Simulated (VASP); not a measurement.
# Sr4Zr3TiO12 (Im-3m) in VASP: a series of runs

Sr4Zr3TiO12 is run at these levels: PBEsol, HSE06; tasks: single point.

All numbers are computed with VASP 6.6.1; they aren't measurements. Logs are shortened: lines on timing, memory, paths and dates and some standing lists are left out, and cuts for length are marked.

### 1 The cell of the first run

It takes space group Im-3m (No. 229, cubic). Conventional cell: a = 8.144 Å, b = 8.144 Å, c = 8.144 Å, α = 90.00°, β = 90.00°, γ = 90.00°. Within 3.8 Å of Sr (site symmetry -3m) lie 12 O at 2.88 Å and 6 Zr at 3.53 Å and 2 Ti at 3.53 Å. Within 2.7 Å of Zr (site symmetry 4/mmm) lie 6 O at 2.04 to 2.10 Å. Ti (site symmetry m-3m) has 6 O at 1.97 Å within 2.6 Å. O (site symmetry 4mm) has 1 Ti at 1.97 Å and 1 Zr at 2.10 Å within 2.6 Å. O (site symmetry -4m2) has 2 Zr at 2.04 Å within 2.7 Å.

### 2 Single point, PBEsol, non-collinear spin, zero start, spin-orbit coupling

The input, INCAR:

```
SYSTEM = Sr4Zr3TiO12
PREC = Accurate
ENCUT = 520
EDIFF = 1E-7
ISMEAR = 0
SIGMA = 0.02
LREAL = Auto
LASPH = .TRUE.
NELM = 150
ALGO = Normal
ISIF = 2
LWAVE = .FALSE.
LCHARG = .FALSE.
MAGMOM = 0 0 0 0 0 0 0 0 0 0 0 0 0 0 0 0 0 0 0 0 0 0 0 0 0 0 0 0 0 0 0 0 0 0 0 0 0 0 0 0 0 0 0 0 0 0 0 0 0 0 0 0 0 0 0 0 0 0 0 0
LORBIT = 11
LSORBIT = .TRUE.
GGA_COMPAT = .FALSE.
LORBMOM = .TRUE.
LMAXMIX = 4
GGA = PS
NBANDS = 190
LUSENCCL = .FALSE.
```

The input, KPOINTS:

```
regular mesh
0
G
  4 4 4
  0 0 0
```

The input, POSCAR:

```
Sr4Zr3TiO12
1.0
   -4.0720720084      4.0720720084      4.0720720084
    4.0720720084     -4.0720720084      4.0720720084
    4.0720720084      4.0720720084     -4.0720720084
Sr Zr Ti O
4 3 1 12
Direct
    0.5000000000      0.5000000000      0.5000000000
    0.0000000000      0.0000000000      0.5000000000
    0.0000000000      0.5000000000      0.0000000000
    0.5000000000      0.0000000000      0.0000000000
    0.0000000000      0.0000000000      0.0000000000
    0.5000000000      0.5000000000      0.0000000000
    0.5000000000      0.0000000000      0.5000000000
    0.0000000000      0.5000000000      0.5000000000
    0.0000000000      0.2577743703      0.2577743703
    0.5000000000      0.7500000000      0.2500000000
    0.5000000000      0.2500000000      0.7500000000
    0.0000000000      0.7422256297      0.7422256297
    0.2500000000      0.0000000000      0.2500000000
    0.7577743703      0.5000000000      0.2577743703
    0.7500000000      0.0000000000      0.7500000000
    0.2422256297      0.5000000000      0.7422256297
    0.2500000000      0.2500000000      0.0000000000
    0.7500000000      0.7500000000      0.0000000000
    0.7577743703      0.2577743703      0.5000000000
    0.2422256297      0.7422256297      0.5000000000
```

Potentials or basis: VASP PAW PBE potentials, release 64 (Sr_sv, Zr_sv, Ti_sv, O).

On the command line:

```console
$ cat potpaw_PBE.64/Sr_sv/POTCAR potpaw_PBE.64/Zr_sv/POTCAR potpaw_PBE.64/Ti_sv/POTCAR potpaw_PBE.64/O/POTCAR > POTCAR
$ mpirun -np 1 vasp_ncl > vasp.out
```

OUTCAR:

```text
SYSTEM = Sr4Zr3TiO12
   PREC = Accurate
   ENCUT = 520
   EDIFF = 1E-7
   ISMEAR = 0
   LREAL = Auto
   LASPH = .TRUE.
   NELM = 150
   ISIF = 2
   LORBIT = 11
   LSORBIT = .TRUE.
   GGA = PS

 ion  position               nearest neighbor table
   1  0.500  0.500  0.500-  10 2.88  11 2.88  18 2.88  17 2.88  15 2.88  13 2.88  14 2.88  19 2.88
                            20 2.88  12 2.88  16 2.88   9 2.88   5 3.53   6 3.53   6 3.53   7 3.53
   2  0.000  0.000  0.500-  13 2.88  15 2.88  17 2.88  18 2.88  11 2.88  10 2.88   9 2.88  19 2.88
                            20 2.88  12 2.88  14 2.88  16 2.88   5 3.53   5 3.53   6 3.53   8 3.53
   3  0.000  0.500  0.000-  17 2.88  18 2.88  10 2.88  13 2.88  15 2.88  11 2.88  12 2.88   9 2.88
                            20 2.88  19 2.88  14 2.88  16 2.88   5 3.53   8 3.53   6 3.53   5 3.53
   4  0.500  0.000  0.000-  10 2.88  11 2.88  13 2.88  15 2.88  17 2.88  18 2.88  14 2.88   9 2.88
                            19 2.88  20 2.88  16 2.88  12 2.88   5 3.53   7 3.53   6 3.53   6 3.53
   5  0.000  0.000  0.000-  13 2.04  15 2.04  17 2.04  18 2.04   9 2.10  12 2.10   3 3.53   4 3.53
                             1 3.53   2 3.53   2 3.53   3 3.53   4 3.53   1 3.53
   6  0.500  0.500  0.000-  10 2.04  11 2.04  17 2.04  18 2.04  14 2.10  16 2.10   3 3.53   4 3.53
                             1 3.53   2 3.53   1 3.53   4 3.53   3 3.53   2 3.53
   7  0.500  0.000  0.500-  10 2.04  11 2.04  13 2.04  15 2.04  19 2.10  20 2.10   3 3.53   4 3.53
                             1 3.53   2 3.53   4 3.53   1 3.53   2 3.53   3 3.53
   8  0.000  0.500  0.500-   9 1.97  12 1.97  14 1.97  16 1.97  19 1.97  20 1.97   3 3.53   4 3.53
                             1 3.53   2 3.53   3 3.53   2 3.53   1 3.53   4 3.53
   9  0.000  0.258  0.258-   8 1.97   5 2.10   3 2.88   1 2.88   2 2.88   4 2.88
  10  0.500  0.750  0.250-   6 2.04   7 2.04   1 2.88   4 2.88   2 2.88   3 2.88
  11  0.500  0.250  0.750-   6 2.04   7 2.04   1 2.88   4 2.88   3 2.88   2 2.88
  12  0.000  0.742  0.742-   8 1.97   5 2.10   4 2.88   2 2.88   3 2.88   1 2.88
  13  0.250  0.000  0.250-   5 2.04   7 2.04   2 2.88   4 2.88   1 2.88   3 2.88
  14  0.758  0.500  0.258-   8 1.97   6 2.10   3 2.88   1 2.88   2 2.88   4 2.88
  15  0.750  0.000  0.750-   5 2.04   7 2.04   2 2.88   4 2.88   3 2.88   1 2.88
  16  0.242  0.500  0.742-   8 1.97   6 2.10   4 2.88   1 2.88   3 2.88   2 2.88
  17  0.250  0.250  0.000-   5 2.04   6 2.04   4 2.88   1 2.88   3 2.88   2 2.88
  18  0.750  0.750  0.000-   5 2.04   6 2.04   4 2.88   2 2.88   3 2.88   1 2.88
  19  0.758  0.258  0.500-   8 1.97   7 2.10   3 2.88   1 2.88   2 2.88   4 2.88
  20  0.242  0.742  0.500-   8 1.97   7 2.10   4 2.88   1 2.88   2 2.88   3 2.88

  LATTYP: Found a body centered cubic cell.
 ALAT       =     8.1441440168

  Lattice vectors:

 A1 = (  -4.0720720084,   4.0720720084,   4.0720720084)
 A2 = (   4.0720720084,  -4.0720720084,   4.0720720084)
 A3 = (   4.0720720084,   4.0720720084,  -4.0720720084)

Analysis of symmetry for initial positions (statically):
=====================================================================
 Subroutine PRICEL returns:
 Original cell was already a primitive cell.

 Routine SETGRP: Setting up the symmetry group for a
 body centered cubic supercell.

 Subroutine GETGRP returns: Found 48 space group operations
 (whereof 16 operations were pure point group operations)
 out of a pool of 48 trial point group operations.

[... 1723 lines left out ...]
  6         0.000   0.000   0.000
[... 12 lines left out ...]
 19         0.000   0.000   0.000
 20         0.000   0.000   0.000
 ----------------------------------------
           -0.000   0.000  -0.000

 Spin-Orbit-Coupling matrix elements

 Ion:    1  E_soc:     -0.1759551
 l=   1
     0.0000000    -0.0293084    -0.0293084
    -0.0293084     0.0000000    -0.0293084
    -0.0293084    -0.0293084     0.0000000
 l=   2
     0.0000000    -0.0000038     0.0000000    -0.0000038    -0.0000137
    -0.0000038     0.0000000    -0.0000103    -0.0000038    -0.0000034
     0.0000000    -0.0000103     0.0000000    -0.0000103     0.0000000
    -0.0000038    -0.0000038    -0.0000103     0.0000000    -0.0000034
    -0.0000137    -0.0000034     0.0000000    -0.0000034     0.0000000
 l=   3
     0.0000000     0.0000000     0.0000000     0.0000000     0.0000000     0.0000000     0.0000000
     0.0000000     0.0000000     0.0000000     0.0000000     0.0000000     0.0000000     0.0000000
     0.0000000     0.0000000     0.0000000     0.0000000     0.0000000     0.0000000     0.0000000
     0.0000000     0.0000000     0.0000000     0.0000000     0.0000000     0.0000000     0.0000000
[... 369 lines left out ...]
 l=   2
     0.0000000     0.0000000     0.0000000     0.0000000     0.0000000
     0.0000000     0.0000000     0.0000000     0.0000000     0.0000000
     0.0000000     0.0000000     0.0000000     0.0000000     0.0000000
     0.0000000     0.0000000     0.0000000     0.0000000     0.0000000
     0.0000000     0.0000000     0.0000000     0.0000000     0.0000000
 l=   3
     0.0000000     0.0000000     0.0000000     0.0000000     0.0000000     0.0000000     0.0000000
     0.0000000     0.0000000     0.0000000     0.0000000     0.0000000     0.0000000     0.0000000
     0.0000000     0.0000000     0.0000000     0.0000000     0.0000000     0.0000000     0.0000000
     0.0000000     0.0000000     0.0000000     0.0000000     0.0000000     0.0000000     0.0000000
     0.0000000     0.0000000     0.0000000     0.0000000     0.0000000     0.0000000     0.0000000
     0.0000000     0.0000000     0.0000000     0.0000000     0.0000000     0.0000000     0.0000000
     0.0000000     0.0000000     0.0000000     0.0000000     0.0000000     0.0000000     0.0000000

 total charge

# of ion       s       p       d       tot
------------------------------------------
    1        1.993   5.764   0.170   7.928
    2        1.993   5.764   0.170   7.928
    3        1.993   5.764   0.170   7.928
    4        1.993   5.764   0.170   7.928
    5        2.217   6.110   1.527   9.855
    6        2.217   6.110   1.527   9.855
[... 12 lines left out ...]
   19        1.556   3.455   0.000   5.012
   20        1.556   3.455   0.000   5.012
--------------------------------------------------
tot         35.556  89.403   6.970 131.929

 magnetization (x)

# of ion       s       p       d       tot
------------------------------------------
    1        0.000   0.000  -0.000   0.000
    2       -0.000   0.000  -0.000  -0.000
    3        0.000   0.000  -0.000   0.000
    4       -0.000  -0.000   0.000  -0.000
    5       -0.000  -0.000   0.000   0.000
    6       -0.000  -0.000   0.000  -0.000
[... 12 lines left out ...]
   19       -0.000   0.000   0.000  -0.000
   20       -0.000   0.000   0.000  -0.000
--------------------------------------------------
tot         -0.000   0.000   0.000   0.000

 magnetization (y)

# of ion       s       p       d       tot
------------------------------------------
    1        0.000   0.000  -0.000   0.000
    2       -0.000   0.000   0.000  -0.000
    3       -0.000   0.000   0.000  -0.000
    4        0.000  -0.000   0.000   0.000
    5        0.000   0.000  -0.000  -0.000
    6       -0.000   0.000  -0.000  -0.000
[... 12 lines left out ...]
   19        0.000   0.000   0.000   0.000
   20        0.000   0.000   0.000   0.000
--------------------------------------------------
tot          0.000  -0.000   0.000   0.000

 magnetization (z)

# of ion       s       p       d       tot
------------------------------------------
    1       -0.000   0.000   0.000   0.000
    2        0.000   0.000  -0.000   0.000
    3       -0.000   0.000   0.000   0.000
    4        0.000   0.000   0.000   0.000
    5        0.000   0.000   0.000   0.000
    6        0.000   0.000  -0.000   0.000
[... 12 lines left out ...]
   19        0.000   0.000   0.000   0.000
   20        0.000   0.000   0.000   0.000
--------------------------------------------------
tot         -0.000  -0.000   0.000  -0.000
```

OSZICAR:

```text
N       E                     dE             d eps       ncg     rms          rms(c)
DAV:   1     0.163353505500E+04    0.16335E+04   -0.85112E+04  3040   0.172E+03
DAV:   2    -0.344074754395E+01   -0.16370E+04   -0.15784E+04  3530   0.472E+02
DAV:   3    -0.187116345431E+03   -0.18368E+03   -0.18231E+03  3730   0.160E+02
[... 12 lines left out ...]
DAV:  16    -0.171743486148E+03   -0.24019E-05   -0.40637E-05  4088   0.255E-02    0.126E-02
DAV:  17    -0.171743486700E+03   -0.55207E-06   -0.31850E-06  3968   0.661E-03    0.698E-03
DAV:  18    -0.171743485931E+03    0.76924E-06   -0.55377E-07  3608   0.330E-03    0.298E-03
DAV:  19    -0.171743485784E+03    0.14706E-06   -0.59089E-07  3160   0.290E-03    0.781E-04
DAV:  20    -0.171743485704E+03    0.79743E-07   -0.48631E-08  1960   0.974E-04
   1 F= -.17174349E+03 E0= -.17174349E+03  d E =-.807067E-29  mag=    -0.0000    -0.0000    -0.0000
```

Wall time 1.9 min (1 × NVIDIA H100 80GB with 1 thread of Intel Xeon 8481C, shared host); peak memory 2 GiB.

What came out:

| Item | Value |
| --- | --- |
| Free energy | -171.7435 eV |
| Pressure | 0.5 GPa |
| Largest force | 0.009 eV/Å |
| Net moment | 0.00 μB per cell |
| Valence electrons inside the program's atomic spheres | Sr 7.93; Zr 9.86; Ti 10.24; O 5.01, 5.06 (each value once) |

Forces in eV/Å, atoms in the order of the input:
```
Sr   0.000  0.000  0.000
Sr   0.000  0.000  0.000
Sr   0.000  0.000  0.000
Sr   0.000  0.000  0.000
Zr   0.000  0.000  0.000
Zr   0.000  0.000  0.000
Zr   0.000  0.000  0.000
Ti   0.000  0.000  0.000
O   -0.009  0.000  0.000
O    0.000  0.000  0.000
O    0.000  0.000  0.000
O    0.009  0.000  0.000
O    0.000  0.000  0.000
O    0.000 -0.009  0.000
O    0.000  0.000  0.000
O    0.000  0.009  0.000
O    0.000  0.000  0.000
O    0.000  0.000  0.000
O    0.000  0.000 -0.009
O    0.000  0.000  0.009
```

Moments on the atoms (μB; x, y, z):
```
Sr  0.00 0.00 0.00
Sr  0.00 0.00 0.00
Sr  0.00 0.00 0.00
Sr  0.00 0.00 0.00
Zr  0.00 0.00 0.00
Zr  0.00 0.00 0.00
Zr  0.00 0.00 0.00
Ti  0.00 0.00 0.00
O   0.00 0.00 0.00
O   0.00 0.00 0.00
O   0.00 0.00 0.00
O   0.00 0.00 0.00
O   0.00 0.00 0.00
O   0.00 0.00 0.00
O   0.00 0.00 0.00
O   0.00 0.00 0.00
O   0.00 0.00 0.00
O   0.00 0.00 0.00
O   0.00 0.00 0.00
O   0.00 0.00 0.00
```

Caveat: the PAW data sets were made with another functional, which shifts forces and pressure a little.

### 3 Single point, HSE06

POSCAR is that of step 2.

The input, INCAR.step1:

```
SYSTEM = Sr4Zr3TiO12
  ALGO = Normal
  EDIFF = 1E-5
  ENCUT = 520
  GGA = PE
  ISIF = 2
  ISMEAR = 0
  LASPH = .TRUE.
  LCHARG = .FALSE.
  LREAL = Auto
  LUSENCCL = .FALSE.
  LWAVE = .TRUE.
  NBANDS = 96
  NELM = 100
  PREC = Accurate
  SIGMA = 0.01
```

The input, INCAR.step2:

```
SYSTEM = Sr4Zr3TiO12
  ALGO = Normal
  EDIFF = 1E-6
  ENCUT = 520
  GGA = PE
  HFSCREEN = 0.2079
  ISIF = 2
  ISMEAR = 0
  ISTART = 1
  LASPH = .TRUE.
  LCHARG = .FALSE.
  LHFCALC = .TRUE.
  LREAL = Auto
  LUSENCCL = .FALSE.
  LWAVE = .FALSE.
  NBANDS = 96
  NELM = 100
  PREC = Accurate
  PRECFOCK = Fast
  SIGMA = 0.01
```

The input, KPOINTS:

```
k-points
0
G
  2 2 2
  0 0 0
```

Potentials or basis: VASP PAW PBE potentials, release 64 (Sr_sv, Zr_sv, Ti_sv, O).

On the command line:

```console
$ cat potpaw_PBE.64/Sr_sv/POTCAR potpaw_PBE.64/Zr_sv/POTCAR potpaw_PBE.64/Ti_sv/POTCAR potpaw_PBE.64/O/POTCAR > POTCAR
$ cp INCAR.step1 INCAR
$ mpirun -np 1 vasp_std > vasp.out
$ cp INCAR.step2 INCAR
$ mpirun -np 1 vasp_std > vasp.out
```

Wall time 2.9 min (1 × NVIDIA H100 80GB with 1 thread of Intel Xeon 8481C, shared host); peak memory 1.3 GiB.

It converged, with:

| Item | Value |
| --- | --- |
| Free energy | -196.7687 eV |
| Pressure | 1.3 GPa |
| Largest force | 0.058 eV/Å |
| Band gap on the k mesh | 4.29 eV (least direct gap 4.37 eV) |

Forces in eV/Å, atoms in the order of the input:
```
Sr   0.000  0.000  0.000
Sr   0.000  0.000  0.000
Sr   0.000  0.000  0.000
Sr   0.000  0.000  0.000
Zr   0.000  0.000  0.000
Zr   0.000  0.000  0.000
Zr   0.000  0.000  0.000
Ti   0.000  0.000  0.000
O    0.058  0.000  0.000
O    0.000  0.000  0.000
O    0.000  0.000  0.000
O   -0.058  0.000  0.000
O    0.000  0.000  0.000
O    0.000  0.058  0.000
O    0.000  0.000  0.000
O    0.000 -0.058  0.000
O    0.000  0.000  0.000
O    0.000  0.000  0.000
O    0.000  0.000  0.058
O    0.000  0.000 -0.058
```

Levels at points of the mesh, in eV from the valence-band top:
```tsv
k point	band 77	band 78	band 79	band 80	band 81	band 82	band 83	band 84
(0.00, 0.00, 0.00)	-0.40	-0.08	-0.08	-0.08	4.29	4.29	4.29	6.29
(0.50, 0.00, 0.00)	-0.62	-0.61	-0.58	-0.36	5.00	5.10	5.16	6.16
(0.50, 0.50, 0.50)	-0.59	0.00	0.00	0.00	4.59	4.59	4.59	6.48
```

Caveat: the k points lie up to 0.55 Å⁻¹ apart; the PAW data sets were made with another functional, which shifts forces and pressure a little.
